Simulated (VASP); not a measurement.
Data:

```xyz
3
Lattice="0.0000 2.9679 2.9679 2.9679 0.0000 2.9679 2.9679 2.9679 0.0000" Properties=species:S:1:pos:R:3 pbc="T T T"
Ga     4.4519     4.4519     4.4519
Ga     1.4840     1.4840     1.4840
Pt     0.0000     0.0000     0.0000
```

Computed with PBE GGA, VASP's PBE PAW potentials (set 64) (plane waves; VASP). Settings: 400 eV cut-off, 7×7×7 Γ-centred mesh, first-order Methfessel-Paxton smearing of 0.10 eV, potentials Ga_d Pt.

**Question.** Predict the energy per atom (σ→0), pressure.

**Answer.** 
The energy per atom (σ→0) comes out as -437.0 kJ/mol of atoms. The pressure comes out as 43.5 kbar.

Only differences to runs with the same potentials and settings are physical.

The structure comes from a computed database's Ga2Pt entry (Fm-3m); how it stands against other phases isn't given here. The cell was not relaxed at this level.
